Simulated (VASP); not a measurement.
All values below come from PBE GGA with D3 dispersion (Becke-Johnson damping), VASP's PBE PAW potentials (set 64) (plane waves; VASP).

VASP input:

File KPOINTS:
```
Regular mesh
0
Gamma
4 4 1
```

### INCAR
```
# general
SYSTEM  = WS2 on Ag
PREC    = Normal
ENCUT   = 350
LREAL   = Auto
LASPH   = .TRUE.
SYMPREC = 1E-4

# electronic loop
EDIFF   = 1E-6
NELM    = 100
NELMIN  = 4
ALGO    = Normal
LMAXMIX = 6

# smearing
ISMEAR  = 1
SIGMA   = 0.1

# functional
GGA     = PE
IVDW    = 12

# output
LWAVE   = .FALSE.
LCHARG  = .FALSE.
LORBIT  = 11
LVHAR   = .TRUE.

# other
LDIPOL  = .TRUE.
IDIPOL  = 3
DIPOL   = 0.5 0.5 0.5
```

POSCAR:
```
WS2 on Ag
1
    8.3341170000     0.0000000000     0.0000000000
   -4.1670580000     7.2175570000     0.0000000000
    0.0000000000     0.0000000000    28.1380080000
Ag W S
36 7 14
Direct
  0.0000000000   0.0000000000   0.2654244505
  0.2222306885   0.1111002846   0.3509823631
  0.1111775745   0.2222943314   0.4341843279
  0.0000000000   0.0000000000   0.5191936360
  0.9999913635   0.3334966413   0.2654722777
  0.2221411090   0.4441770046   0.3509601798
  0.1114069636   0.5557085150   0.4342629938
  0.9995734105   0.3339665058   0.5194431712
  0.9999749359   0.6664673655   0.2654744000
  0.2220358956   0.7778588910   0.3509601798
  0.1111167569   0.8888224255   0.4341843279
  0.0000341335   0.6673837389   0.5194406898
  0.3335052778   0.0000086365   0.2654722777
  0.5556530103   0.1113626377   0.3510491046
  0.4438564574   0.2218931565   0.4341524354
  0.3343930953   0.0004265895   0.5194431712
  0.3335326345   0.3335075704   0.2654744000
  0.5557106274   0.4443469897   0.3510491046
  0.4442914850   0.5556994486   0.4342629938
  0.3326162611   0.3326503946   0.5194406898
  0.3333330000   0.6666670000   0.2653939156
  0.5558229954   0.7779641044   0.3509601798
  0.4443005514   0.8885930364   0.4342629938
  0.3333330000   0.6666670000   0.5199591331
  0.6664924296   0.0000250641   0.2654744000
  0.8888997154   0.1111304039   0.3509823631
  0.7781068435   0.2219633009   0.4341524354
  0.6673496054   0.9999658665   0.5194406898
  0.6666670000   0.3333330000   0.2654017851
  0.8886373623   0.4442893726   0.3510491046
  0.7780366991   0.5561435426   0.4341524354
  0.6666670000   0.3333330000   0.5192192069
  0.6665033587   0.6664947222   0.2654722777
  0.8888695961   0.7777693115   0.3509823631
  0.7777056686   0.8888832431   0.4341843279
  0.6660334942   0.6656069047   0.5194431712
  0.2379959151   0.0476240925   0.6774186686
  0.3812192487   0.4764767726   0.6773656668
  0.5235232274   0.9047424761   0.6773656668
  0.6666670000   0.3333330000   0.6773893690
  0.8096281773   0.7620040849   0.6774186686
  0.9523759075   0.1903718227   0.6774186686
  0.0952575239   0.6187807513   0.6773656668
  0.1904738431   0.2381183421   0.7335491604
  0.1910625214   0.2382375734   0.6207684061
  0.3333330000   0.6666670000   0.7335350691
  0.3333330000   0.6666670000   0.6207384206
  0.4762330254   0.0952927748   0.7335506357
  0.4751407094   0.0942507203   0.6208255238
  0.6190597494   0.5237669746   0.7335506357
  0.6191100109   0.5248592906   0.6208255238
  0.7618816579   0.9523555010   0.7335491604
  0.7617624266   0.9528249480   0.6207684061
  0.9047072252   0.3809402506   0.7335506357
  0.9057492797   0.3808899891   0.6208255238
  0.0476444990   0.8095261569   0.7335491604
  0.0471750520   0.8089374786   0.6207684061
```

POTCAR, in this order: Ag W S (PBE.64 set). Program: vasp_std. Read from the step before: WAVECAR.

The run wrote:

### OSZICAR
```
       N       E                     dE             d eps       ncg     rms          rms(c)
DAV:   1    -0.255462739046E+03   -0.25546E+03   -0.21416E-04  2830   0.113E-01    0.479E-02
DAV:   2    -0.255464748914E+03   -0.20099E-02   -0.34633E-03  3470   0.533E-01    0.173E-01
DAV:   3    -0.255462611019E+03    0.21379E-02   -0.24344E-03  3629   0.438E-01    0.110E-02
DAV:   4    -0.255462612245E+03   -0.12258E-05   -0.29781E-05  2744   0.182E-02    0.977E-03
DAV:   5    -0.255462612734E+03   -0.48868E-06   -0.48589E-06  2680   0.449E-03
   1 F= -.28278302E+03 E0= -.28278192E+03  d E =-.328898E-02
```

File OUTCAR:
```
------------------------ aborting loop because EDIFF is reached ----------------------------------------
 Edisp (eV)  -27.32041
  FORCE on cell =-STRESS in cart. coord.  units (eV):
  Direction    XX          YY          ZZ          XY          YZ          ZX
  --------------------------------------------------------------------------------------
  Total      28.15989    28.15989    -3.11956     0.00000     0.00000     0.00000
  in kB      26.65621    26.65621    -2.95298     0.00000     0.00000     0.00000
  external pressure =       16.79 kB  Pullay stress =        0.00 kB
  volume of cell :     1692.56
      direct lattice vectors                 reciprocal lattice vectors
     8.334117000  0.000000000  0.000000000     0.119988716  0.069275510  0.000000000
    -4.167058000  7.217557000  0.000000000     0.000000000  0.138551036  0.000000000
     0.000000000  0.000000000 28.138008000     0.000000000  0.000000000  0.035539118
 POSITION                                       TOTAL-FORCE (eV/Angst)
 -----------------------------------------------------------------------------------
      0.00000      0.00000      7.46852        -0.000000      0.000000     -0.082481
      1.38914      0.80187      9.87594        -0.008150     -0.006239     -0.128470
      0.00025      1.60442     12.21708        -0.001406      0.001071      0.173203
      0.00000      0.00000     14.60907        -0.000000      0.000000      0.097144
      6.94435      2.40703      7.46986         0.002714     -0.006621     -0.097221
      0.00044      3.20587      9.87532         0.003079      0.001335     -0.115119
     -1.38719      4.01086     12.21930        -0.004468      0.000656      0.194191
      6.93890      2.41042     14.61610        -0.029053      0.030531      0.121806
      5.55670      4.81027      7.46992        -0.004896      0.003790     -0.096722
     -1.39091      5.61424      9.87532        -0.000383     -0.003334     -0.115119
     -2.77771      6.41513     12.21708         0.001630      0.000682      0.173203
     -2.78074      4.81688     14.61603        -0.011680      0.044010      0.120110
      2.77944      0.00006      7.46986        -0.007091      0.000960     -0.097221
      4.16682      0.80377      9.87782        -0.002926     -0.017033     -0.120474
      2.77451      1.60153     12.21618         0.009574      0.006966      0.174870
      2.78509      0.00308     14.61610         0.040967      0.009895      0.121806
      1.38995      2.40711      7.46992        -0.000834     -0.006135     -0.096722
      2.77974      3.20710      9.87782        -0.013288      0.011051     -0.120474
      1.38715      4.01079     12.21930         0.001666     -0.004198      0.194191
      1.38589      2.40092     14.61603        -0.032274     -0.032120      0.120110
     -0.00000      4.81171      7.46766        -0.000000      0.000000     -0.119919
      1.39047      5.61500      9.87532        -0.002696      0.001999     -0.115119
      0.00003      6.41347     12.21930         0.002802      0.003542      0.194191
     -0.00000      4.81171     14.63061        -0.000000      0.000000      0.190195
      5.55452      0.00018      7.46992         0.005730      0.002345     -0.096722
      6.94511      0.80209      9.87594         0.009478     -0.003939     -0.128470
      5.55990      1.60203     12.21618        -0.010820      0.004809      0.174870
      1.39485      7.21731     14.61603         0.043953     -0.011890      0.120110
      4.16706      2.40585      7.46788        -0.000000      0.000000     -0.117996
      5.55463      3.20668      9.87782         0.016214      0.005982     -0.120474
      4.16677      4.01400     12.21618         0.001246     -0.011775      0.174870
      4.16706      2.40585     14.60979        -0.000000      0.000000      0.062176
      2.77739      4.81046      7.46986         0.004377      0.005661     -0.097221
      4.16693      5.61359      9.87594        -0.001328      0.010178     -0.128470
      2.77746      6.41557     12.21708        -0.000224     -0.001753      0.173203
      2.77718      4.80406     14.61610        -0.011915     -0.040426      0.121806
      1.78503      0.34373     19.06121        -0.006016     -0.039528     -0.184147
      1.19162      3.43900     19.05972        -0.020684     -0.011159     -0.157203
      0.59299      6.53003     19.05972         0.020006     -0.012334     -0.157203
      4.16706      2.40585     19.06039        -0.000000      0.000000     -0.254269
      3.57222      5.49981     19.06121        -0.031224      0.024974     -0.184147
      7.14392      1.37402     19.06121         0.037240      0.014553     -0.184147
     -1.78461      4.46609     19.05972         0.000678      0.023492     -0.157203
      0.59518      1.71863     20.64061         0.006877      0.017908     -0.067866
      0.59959      1.71949     17.46719        -0.001120     -0.003681      0.158245
     -0.00000      4.81171     20.64022        -0.000000      0.000000     -0.064114
     -0.00000      4.81171     17.46634        -0.000000      0.000000      0.155930
      3.57189      0.68778     20.64065        -0.008101      0.008073     -0.070545
      3.56713      0.68026     17.46879        -0.004399      0.035113      0.139787
      2.97675      3.78032     20.64065         0.011042      0.002979     -0.070545
      2.97262      3.78820     17.46879         0.032608     -0.013747      0.139787
      2.38109      6.87368     20.64061        -0.018947     -0.002998     -0.067866
      2.37814      6.87707     17.46719         0.003747      0.000871      0.158245
      5.95254      2.74946     20.64065        -0.002941     -0.011052     -0.070545
      5.96143      2.74910     17.46879        -0.028209     -0.021366      0.139787
     -2.97627      5.84280     20.64061         0.012070     -0.014910     -0.067866
     -2.97773      5.83855     17.46719        -0.002628      0.002810      0.158245
 -----------------------------------------------------------------------------------
    total drift:                                0.004557     -0.002386     -0.038364
  FREE ENERGIE OF THE ION-ELECTRON SYSTEM (eV)
  ---------------------------------------------------
  free  energy   TOTEN  =      -282.7830191886 eV

  energy  without entropy=     -282.7797302135  energy(sigma->0) =     -282.78192286

 total charge

# of ion       s       p       d       tot
------------------------------------------
    1        0.450   0.264   9.172   9.885
    2        0.445   0.344   9.171   9.960
    3        0.445   0.347   9.171   9.963
    4        0.453   0.271   9.178   9.902
    5        0.450   0.265   9.172   9.886
    6        0.445   0.343   9.170   9.958
    7        0.445   0.346   9.171   9.962
    8        0.450   0.278   9.174   9.903
    9        0.450   0.265   9.172   9.886
   10        0.445   0.343   9.170   9.958
   11        0.445   0.347   9.171   9.963
   12        0.450   0.278   9.174   9.903
   13        0.450   0.265   9.172   9.886
   14        0.445   0.344   9.171   9.959
   15        0.446   0.345   9.171   9.963
   16        0.450   0.278   9.174   9.903
   17        0.450   0.265   9.172   9.886
   18        0.445   0.344   9.171   9.959
   19        0.445   0.346   9.171   9.962
   20        0.450   0.278   9.174   9.903
   21        0.450   0.264   9.172   9.887
   22        0.445   0.343   9.170   9.958
   23        0.445   0.346   9.171   9.962
   24        0.447   0.292   9.165   9.904
   25        0.450   0.265   9.172   9.886
   26        0.445   0.344   9.171   9.960
...
```
(Selected blocks of OUTCAR.)

This is a single-point run: its electronic loop converged, but the atoms were not moved, and forces of up to 0.25 eV/Å remain.

The cell is a stack of two materials on one in-plane lattice. The silver is compressed in plane to fit the WS2, so the energy and the in-plane stress include this strain.
